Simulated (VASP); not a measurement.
# CuB2 (P6/mmm) in VASP: further runs

Runs on CuB2. Level: PBEsol. Tasks: single point, relaxation of cell and atoms.

Program: VASP 6.6.1. These are calculated values, not measurements. Logs are shortened: lines on timing, memory, paths and dates and some standing lists are left out, and cuts for length are marked.

**1. The structure**

It takes space group P6/mmm (No. 191, hexagonal). The conventional cell has a = 2.976 Å, b = 2.976 Å, c = 3.288 Å, α = 90.00°, β = 90.00°, γ = 120.00°. Around Cu (site symmetry 6/mmm) lie 12 B at 2.38 Å. Around B (site symmetry -6m2) lie 3 B at 1.72 Å.

The cell comes from a database or a generator and needn't be the stable form of this composition.

**2. Single point, PBEsol**

The input, INCAR:

```
SYSTEM = CuB2
PREC = Accurate
ENCUT = 520
EDIFF = 1E-6
ISMEAR = 0
SIGMA = 0.05
LREAL = .FALSE.
LASPH = .TRUE.
NELM = 100
ALGO = Fast
ISIF = 2
LWAVE = .FALSE.
LCHARG = .FALSE.
GGA = PS
NBANDS = 16
```

The input, KPOINTS:

```
regular mesh
0
G
  12 12 10
  0 0 0
```

The input, POSCAR:

```
CuB2
1.0
    2.9763517577      0.0000000000      0.0000000000
   -1.4881758789      2.5775962328      0.0000000000
    0.0000000000      0.0000000000      3.2884267810
Cu B
1 2
Direct
    0.0000000000      0.0000000000      0.0000000000
    0.3333333333      0.6666666667      0.5000000000
    0.6666666667      0.3333333333      0.5000000000
```

Potentials or basis: VASP PAW PBE potentials, release 64 (Cu, B).

Started as:

```bash
> cat potpaw_PBE.64/Cu/POTCAR potpaw_PBE.64/B/POTCAR > POTCAR
> mpirun -np 1 vasp_std > vasp.out
```

OUTCAR:

```text
SYSTEM = CuB2
   PREC = Accurate
   ENCUT = 520
   EDIFF = 1E-6
   ISMEAR = 0
   LREAL = .FALSE.
   LASPH = .TRUE.
   NELM = 100
   ISIF = 2
   GGA = PS

 ion  position               nearest neighbor table
   1  0.000  0.000  0.000-   2 2.38   3 2.38   2 2.38   3 2.38   3 2.38   3 2.38   2 2.38   2 2.38
                             3 2.38   3 2.38   2 2.38   2 2.38
   2  0.333  0.667  0.500-   3 1.72   3 1.72   3 1.72   1 2.38   1 2.38   1 2.38   1 2.38   1 2.38
                             1 2.38
   3  0.667  0.333  0.500-   2 1.72   2 1.72   2 1.72   1 2.38   1 2.38   1 2.38   1 2.38   1 2.38
                             1 2.38

  LATTYP: Found a hexagonal cell.
 ALAT       =     2.9763517577
 C/A-ratio  =     1.1048515259

  Lattice vectors:

 A1 = (   2.9763517577,   0.0000000000,   0.0000000000)
 A2 = (  -1.4881758789,   2.5775962328,   0.0000000000)
 A3 = (   0.0000000000,   0.0000000000,   3.2884267810)

Analysis of symmetry for initial positions (statically):
=====================================================================
 Subroutine PRICEL returns:
 Original cell was already a primitive cell.

 Routine SETGRP: Setting up the symmetry group for a
 hexagonal supercell.

 Subroutine GETGRP returns: Found 24 space group operations
 (whereof 24 operations were pure point group operations)
 out of a pool of 24 trial point group operations.

The static configuration has the point symmetry D_6h.

Analysis of symmetry for dynamics (positions and initial velocities):
=====================================================================
 Subroutine PRICEL returns:
 Original cell was already a primitive cell.

 Routine SETGRP: Setting up the symmetry group for a
 hexagonal supercell.

 Subroutine GETGRP returns: Found 24 space group operations
 (whereof 24 operations were pure point group operations)
 out of a pool of 24 trial point group operations.

The dynamic configuration has the point symmetry D_6h.

 Subroutine INISYM returns: Found 24 space group operations
 (whereof 24 operations are pure point group operations),
 and found     1 'primitive' translations

----------------------------------------------------------------------------------------

                                     Primitive cell

  volume of cell :      25.2283

  direct lattice vectors                    reciprocal lattice vectors
     2.976351758  0.000000000  0.000000000     0.335981793  0.193979179  0.000000000
    -1.488175879  2.577596233  0.000000000     0.000000000  0.387958357  0.000000000
     0.000000000  0.000000000  3.288426781     0.000000000  0.000000000  0.304096781

[... 91 lines left out ...]
   ISIF   =      2    stress and relaxation
   ISYM   =      2    0-nonsym 1-usesym 2-fastsym
   POTIM  = 0.5000    time-step for ionic-motion
   TEBEG  =    0.0;   TEEND  =   0.0 temperature during run
   PSTRESS=    0.0 pullay stress
   NELECT =      17.0000    total number of electrons
   NUPDOWN=      -1.0000    fix difference up-down
   EMIN   =  10.00;   EMAX   =-10.00  energy-range for DOS
   EFERMI =   0.00;   METHOD = LEGACY
   ISMEAR =     0;   SIGMA  =   0.05  broadening in eV -4-tet -1-fermi 0-gaus
   EFERMI_NEDOS =   21; number of points for ismear=-14 and -15
   IALGO  =     68    algorithm
   IMIX   =      4    mixing-type and parameters
     AMIX     =   0.40;   BMIX     =  1.00
     AMIX_MAG =   1.60;   BMIX_MAG =  1.00
  volume/ion in A,a.u.               =       8.41        56.75
  Fermi-wavevector in a.u.,A,eV,Ry     =   1.435254  2.712236 28.027367  2.059953
  Thomas-Fermi vector in A             =   2.554573
   LORBIT       =      0    0 simple, 1 ext, 2 COOP (PROOUT), +10 PAW based schemes
   GGA     = PS    functional components
   LHFCALC =     F    Hartree Fock is set to
   AEXX    =    0.0000 exact exchange contribution
   IVDW    =     0    specifies the selected vdW correction
   LEPSILON=     F    determine dielectric tensor
   LRPA    =     F    only Hartree local field effects (RPA)
 non-spin polarized calculation
 RMM-DIIS sequential band-by-band and
 Gauss-broadening in eV      SIGMA  =   0.05
  energy-cutoff  :      520.00
  volume of cell :       25.23
 maximum number of plane-waves:       708
 NGX is ok and might be reduce to    24
   NGX = 11   NGY = 11   NGZ = 13

 number of electron      16.9999990 magnetization

 Free energy of the ion-electron system (eV)
  ---------------------------------------------------
  ext. energy  EPLUGINS =         0.00000000
  ---------------------------------------------------
  free energy    TOTEN  =       -17.27740256 eV

  energy without entropy =      -17.27577679  energy(sigma->0) =      -17.27658968

 E-fermi :   7.3367     XC(G=0): -12.5752

 val. band max:        7.3318208052   @ k =   0.1667   0.0833   0.4000
 cond. band min:       7.3423196404   @ k =   0.5000   0.0000   0.5000
 fundamental gap:      0.0104988352
 Fermi energy:         7.3366895624

 k-point     1 :       0.0000    0.0000    0.0000
  band No.  band energies     occupation
      1      -6.3262      2.00000
      2       3.2755      2.00000
      3       3.5310      2.00000
      4       3.5310      2.00000
      5       4.3036      2.00000
      6       4.4460      2.00000
[... 433 lines left out ...]
      3       2.9566      2.00000
      4       3.4297      2.00000
      5       3.8643      2.00000
      6       4.3915      2.00000
[... 8 lines left out ...]
     15      21.5568      0.00000
     16      22.7899      0.00000

 [... further k-points ...]

------------------------ aborting loop because EDIFF is reached ----------------------------------------

  FORCE on cell =-STRESS in cart. coord.  units (eV):
  Direction    XX          YY          ZZ          XY          YZ          ZX
  --------------------------------------------------------------------------------------
  -------------------------------------------------------------------------------------
  Total        0.0737879      0.0737879      0.0643311     -0.0000000      0.0000000     -0.0000000
  in kB        4.6860671      4.6860671      4.0854934     -0.0000000      0.0000000     -0.0000000
  external PRESSURE =       4.4858759 kB  Pullay stress =       0.0000000 kB

 VOLUME and BASIS-vectors are now :
 -----------------------------------------------------------------------------
  energy-cutoff  :      520.00
  volume of cell :       25.23
      direct lattice vectors                 reciprocal lattice vectors
     2.976351758  0.000000000  0.000000000     0.335981793  0.193979179  0.000000000
    -1.488175879  2.577596233  0.000000000     0.000000000  0.387958357  0.000000000
     0.000000000  0.000000000  3.288426781     0.000000000  0.000000000  0.304096781

 POSITION                                       TOTAL-FORCE (eV/Angst)
 -----------------------------------------------------------------------------------
      0.00000      0.00000      0.00000         0.000000      0.000000     -0.000000
     -0.00000      1.71840      1.64421         0.000000      0.000000      0.000000
      1.48818      0.85920      1.64421        -0.000000      0.000000     -0.000000
 -----------------------------------------------------------------------------------
    total drift:                               -0.000000      0.000000      0.000000

  FREE ENERGIE OF THE ION-ELECTRON SYSTEM (eV)
  ---------------------------------------------------
  free  energy   TOTEN  =       -17.2774025594 eV

  energy  without entropy=      -17.2757767912  energy(sigma->0) =      -17.27658968
```

It took 29 s on 1 thread of Intel Xeon Platinum 8559C (Emerald Rapids), shared host; peak memory 0.16 GiB.

Results:

* Free energy: -17.2774 eV
* Pressure: 0.4 GPa
* Band gap on the k mesh: none (metal or under the smearing width)

Levels at points of the mesh, in eV from the Fermi level:
```tsv
k point	band 6	band 7	band 8	band 9	band 10	band 11
(0.00, 0.00, 0.00)	-2.89	-2.89	1.11	1.11	4.03	6.24
(0.50, 0.00, 0.00)	-2.73	-2.66	-2.17	3.19	3.43	5.86
(0.00, 0.00, 0.50)	-3.25	-2.90	0.55	0.55	8.43	8.48
(0.50, 0.00, 0.50)	-2.68	-2.64	-1.35	0.01	0.09	6.22
```

Caveat: the PAW data sets were made with another functional, which shifts forces and pressure a little.

**3. Relaxation of cell and atoms, PBEsol**

This run uses another cell than the first one, of 8.10 Å³/atom, 0.963 times its volume.

The input, INCAR:

```
SYSTEM = CuB2
PREC = Accurate
ENCUT = 600
EDIFF = 1E-6
ISMEAR = 0
SIGMA = 0.05
LREAL = .False.
LASPH = .True.
NELM = 100
ALGO = Normal
ISIF = 3
LWAVE = .False.
LCHARG = .False.
GGA = PS
IBRION = 2
NSW = 80
EDIFFG = -0.01
```

The input, KPOINTS:

```
Automatic mesh
0
Gamma
  12 12 10
  0 0 0
```

The input, POSCAR:

```
CuB2
1.0
    2.9594070083      0.0000000000      0.0000000000
   -1.4797035042      2.5629216494      0.0000000000
    0.0000000000      0.0000000000      3.2043336383
Cu B
1 2
Direct
    0.0000000000      0.0000000000      0.0000000000
    0.3333333333      0.6666666667      0.5000000000
    0.6666666667      0.3333333333      0.5000000000
```

Potentials or basis: VASP PAW PBE potentials, release 64 (Cu, B).

Started as:

```bash
> cat potpaw_PBE.64/Cu/POTCAR potpaw_PBE.64/B/POTCAR > POTCAR
> mpirun -np 1 vasp_std > vasp.out
```

It took 70 s on 1 thread of Intel Xeon Platinum 8559C (Emerald Rapids), shared host; peak memory 0.18 GiB.

The run converged. Its results:

- Free energy: -17.2785 eV
- Relaxed volume: 8.43 Å³/atom
- Relaxed cell: a = 2.978 Å, b = 2.978 Å, c = 3.292 Å, α = 90.00°, β = 90.00°, γ = 120.00°
- Space group after relaxing (to 0.05 Å): P6/mmm (No. 191)
- Energy gained by relaxing: 8.1 meV/atom
- Ionic steps: 6
- Pressure after relaxing: 0.1 GPa
- Band gap on the k mesh: none (metal or under the smearing width)

Step by step:
```csv
step,energy change (eV),largest force (eV/Å),pressure (GPa),volume (Å³)
1,0.0000,0.0000,7.60,24.30
2,-0.0157,0.0000,-3.85,25.68
3,-0.0210,0.0000,-0.26,25.20
4,-0.0238,0.0000,-0.04,25.24
5,-0.0244,0.0000,0.18,25.27
6,-0.0244,0.0000,0.09,25.28
```

Final structure:
```
CELL_PARAMETERS angstrom
2.97767 0.00000 0.00000
-1.48884 2.57874 0.00000
0.00000 0.00000 3.29173
ATOMIC_POSITIONS crystal
Cu 0.00000 0.00000 0.00000
B 0.33333 0.66667 0.50000
B 0.66667 0.33333 0.50000
```

Levels at points of the mesh, in eV from the Fermi level:
| k point | band 5 | band 6 | band 7 | band 8 | band 9 | band 10 | band 11 | band 12 |
| --- | --- | --- | --- | --- | --- | --- | --- | --- |
| (0.00, 0.00, 0.00) | -3.03 | -2.88 | -2.88 | 1.11 | 1.11 | 4.01 | 6.24 | 6.24 |
| (0.50, 0.00, 0.00) | -3.03 | -2.72 | -2.65 | -2.17 | 3.18 | 3.43 | 5.85 | 6.26 |
| (0.00, 0.00, 0.50) | -3.24 | -3.24 | -2.90 | 0.56 | 0.56 | 8.43 | 8.48 | 8.48 |
| (0.50, 0.00, 0.50) | -4.11 | -2.67 | -2.63 | -1.35 | 0.00 | 0.09 | 6.21 | 9.14 |

Caveat: the PAW data sets were made with another functional, which shifts forces and pressure a little.
